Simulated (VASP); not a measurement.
A 63-atom supercell of CdTe (zinc blende) holds In on the Cd site with a neighbouring Te vacancy in charge state +0. It is relaxed twice, with the total moment held at 1 and at 3 μB. Method: PBE GGA, VASP's PBE PAW potentials (set 64) (plane waves; VASP 6.6.1). Run with PREC = Normal, LREAL = Auto, ISYM = 0, EDIFF = 1E-5, 400 eV cut-off, 1×1×1 Γ-centred mesh, Gaussian smearing of 0.050 eV, potentials Cd Te In.

The supercell is sampled at Γ alone, which is coarse: total energies, pressure and levels can be off, energies of defects by several tenths of an eV.

Question: Which spin state lies lower, and by how much?

Answer: The state with 1 μB lies lower, by 1.58 eV.

The cell is a supercell with a defect, built from CdTe (zinc blende).
